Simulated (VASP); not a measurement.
Method: PBE GGA with D3 dispersion (zero damping), VASP's PBE PAW potentials (set 64) (plane waves; VASP 6.6.1).

Input for VASP

File POSCAR:
```
MoSe2
1.0
  1.6469832935  -2.8526591667   0.0000000000
  1.6469832935   2.8526591667   0.0000000000
  0.0000000000   0.0000000000  12.9583794466
Mo Se
2 4
Cart
  1.6469832935   0.9508882907   3.2395948617
  1.6469832935  -0.9508882907   9.7187845850
  1.6469832935   0.9508882907  11.3919346625
  1.6469832935  -0.9508882907   4.9127449392
  1.6469832935  -0.9508882907   1.5664447841
  1.6469832935   0.9508882907   8.0456345074
```

INCAR:
```
SYSTEM  =  MoSe2
PREC  =  Accurate; ENCUT  =  520; LREAL  =  .FALSE.
LASPH  =  .TRUE.
EDIFF  =  1E-6; NELM  =  100; ALGO  =  Normal
LMAXMIX  =  4
ISMEAR  =  0; SIGMA  =  0.05
GGA  =  PE; IVDW  =  11
IBRION  =  2; NSW  =  60; ISIF  =  3
EDIFFG  =  -0.02
LWAVE  =  .FALSE.; LCHARG  =  .FALSE.
```

**KPOINTS**
```
Automatic mesh
0
Gamma
7 7 2
0 0 0
```

POTCAR, in this order: Mo_sv Se (PBE.64 set). Program: vasp_std.

What VASP printed:

### OUTCAR
```
 ion  position               nearest neighbor table
   1  0.333  0.667  0.250-   4 2.53   5 2.53   4 2.53   5 2.53   4 2.53   5 2.53
   2  0.667  0.333  0.750-   3 2.53   6 2.53   3 2.53   6 2.53   3 2.53   6 2.53
   3  0.333  0.667  0.879-   2 2.53   2 2.53   2 2.53
   4  0.667  0.333  0.379-   1 2.53   1 2.53   1 2.53
   5  0.667  0.333  0.121-   1 2.53   1 2.53   1 2.53
   6  0.333  0.667  0.621-   2 2.53   2 2.53   2 2.53
  LATTYP: Found a hexagonal cell.
 ALAT       =     3.2939669535
 C/A-ratio  =     3.9339737252
 Subroutine PRICEL returns:
 Original cell was already a primitive cell.
 Subroutine GETGRP returns: Found 24 space group operations
The static configuration has the point symmetry D_3d.
 The point group associated with its full space group is D_6h.
The dynamic configuration has the point symmetry D_3d.
 Subroutine INISYM returns: Found 24 space group operations
 Subroutine IBZKPT returns following result:
 Found     16 irreducible k-points:

 Following reciprocal coordinates:
            Coordinates               Weight
  0.000000  0.000000  0.000000      1.000000
  0.142857 -0.000000  0.000000      6.000000
  0.285714  0.000000  0.000000      6.000000
  0.428571 -0.000000  0.000000      6.000000
  0.142857  0.142857  0.000000      6.000000
  0.285714  0.142857  0.000000     12.000000
  0.428571  0.142857  0.000000      6.000000
  0.285714  0.285714  0.000000      6.000000
  0.000000  0.000000  0.500000      1.000000
  0.142857 -0.000000  0.500000      6.000000
  0.285714  0.000000  0.500000      6.000000
  0.428571 -0.000000  0.500000      6.000000
  0.142857  0.142857  0.500000      6.000000
  0.285714  0.142857  0.500000     12.000000
  0.428571  0.142857  0.500000      6.000000
  0.285714  0.285714  0.500000      6.000000
   k-points           NKPTS =     16   k-points in BZ     NKDIM =     16   number of bands    NBANDS=     31
   number of dos      NEDOS =    301   number of ions     NIONS =      6
   total plane-waves  NPLWV =  55296
   dimension x,y,z NGX =    24 NGY =   24 NGZ =   96
   dimension x,y,z NGXF=    48 NGYF=   48 NGZF=  192
   ions per type =               2   4
   PREC   = accura    normal or accurate (medium, high low for compatibility)
   ISTART =      0    job   : 0-new  1-cont  2-samecut
   ICHARG =      2    charge: 1-file 2-atom 10-const
   ISPIN  =      1    spin polarized calculation?
   LNONCOLLINEAR =      F non collinear calculations
   LSORBIT =      F    spin-orbit coupling
   INIWAV =      1    electr: 0-lowe 1-rand  2-diag
   ENCUT  =  520.0 eV  38.22 Ry    6.18 a.u.   6.12  6.12 24.09*2*pi/ulx,y,z
   NELM   =    100;   NELMIN=  2; NELMDL= -5     # of ELM steps
   EDIFF  = 0.1E-05   stopping-criterion for ELM
   LREAL  =      F    real-space projection
   NLSPLINE    = F    spline interpolate recip. space projectors
   LMAXMIX     =    4 max onsite mixed and CHGCAR
   VOSKOWN=      0    Vosko Wilk Nusair interpolation
   EDIFFG = -.2E-01   stopping-criterion for IOM
   NSW    =     60    number of steps for IOM
   NBLOCK =      1;   KBLOCK =     60    inner block; outer block
   IBRION =      2    ionic relax: 0-MD 1-quasi-New 2-CG
   NFREE  =      1    steps in history (QN), initial steepest desc. (CG)
   ISIF   =      3    stress and relaxation
   ISYM   =      2    0-nonsym 1-usesym 2-fastsym
   TEIN   =    0.0    initial temperature
   TEBEG  =    0.0;   TEEND  =   0.0 temperature during run
   SMASS  =  -3.00    Nose mass-parameter (am)
   PSTRESS=    0.0 pullay stress
   NELECT =      52.0000    total number of electrons
   EFERMI =   0.00;   METHOD = LEGACY
   ISMEAR =     0;   SIGMA  =   0.05  broadening in eV -4-tet -1-fermi 0-gaus
   IALGO  =     38    algorithm
   LDIAG  =      T    sub-space diagonalisation (order eigenvalues)
   IMIX   =      4    mixing-type and parameters
...
```

File OSZICAR:
```
       N       E                     dE             d eps       ncg     rms          rms(c)
DAV:   1     0.442502114703E+03    0.44250E+03   -0.29070E+04  1136   0.157E+03
DAV:   2    -0.167061129421E+02   -0.45921E+03   -0.44852E+03  1235   0.384E+02
DAV:   3    -0.413119076747E+02   -0.24606E+02   -0.24109E+02  1260   0.761E+01
DAV:   4    -0.418484937968E+02   -0.53659E+00   -0.53491E+00  1221   0.107E+01
DAV:   5    -0.418616604484E+02   -0.13167E-01   -0.13162E-01  1311   0.142E+00    0.249E+01
DAV:   6    -0.406403117522E+02    0.12213E+01   -0.16830E+01  1081   0.209E+01    0.754E+00
DAV:   7    -0.402346362052E+02    0.40568E+00   -0.10552E+01  1077   0.147E+01    0.674E+00
DAV:   8    -0.398795230674E+02    0.35511E+00   -0.15483E+00  1242   0.643E+00    0.171E+00
DAV:   9    -0.398837472853E+02   -0.42242E-02   -0.15728E-01  1304   0.190E+00    0.949E-01
DAV:  10    -0.398788099019E+02    0.49374E-02   -0.35481E-02  1273   0.106E+00    0.128E-01
DAV:  11    -0.398790576318E+02   -0.24773E-03   -0.11209E-03  1198   0.183E-01    0.582E-02
DAV:  12    -0.398790472533E+02    0.10378E-04   -0.33532E-04  1259   0.101E-01    0.148E-02
DAV:  13    -0.398790625500E+02   -0.15297E-04   -0.36269E-05  1168   0.323E-02    0.131E-02
DAV:  14    -0.398790632402E+02   -0.69014E-06   -0.89792E-06  1135   0.157E-02
   1 F= -.41700245E+02 E0= -.41700245E+02  d E =-.417002E+02
```

File OUTCAR:
```
------------------------ aborting loop because EDIFF is reached ----------------------------------------
 Edisp (eV)   -1.82118
  FORCE on cell =-STRESS in cart. coord.  units (eV):
  Direction    XX          YY          ZZ          XY          YZ          ZX
  --------------------------------------------------------------------------------------
  Total      -0.00534    -0.00534     0.06850     0.00000    -0.00000     0.00000
  in kB      -0.07029    -0.07029     0.90138     0.00000    -0.00000     0.00000
  external pressure =        0.25 kB  Pullay stress =        0.00 kB
  volume of cell :      121.76
      direct lattice vectors                 reciprocal lattice vectors
     1.646983293 -2.852659167  0.000000000     0.303585350 -0.175275058  0.000000000
     1.646983293  2.852659167  0.000000000     0.303585350  0.175275058  0.000000000
     0.000000000  0.000000000 12.958379447     0.000000000  0.000000000  0.077170143
  FREE ENERGIE OF THE ION-ELECTRON SYSTEM (eV)
  ---------------------------------------------------
  free  energy   TOTEN  =       -41.7002447848 eV

  energy  without entropy=      -41.7002447848  energy(sigma->0) =      -41.70024478

 reached required accuracy - stopping structural energy minimisation
```
(Selected blocks of OUTCAR.)

The compound is MoSe2 in the 2H layered structure. It was relaxed first. The start is the result of an earlier pass.
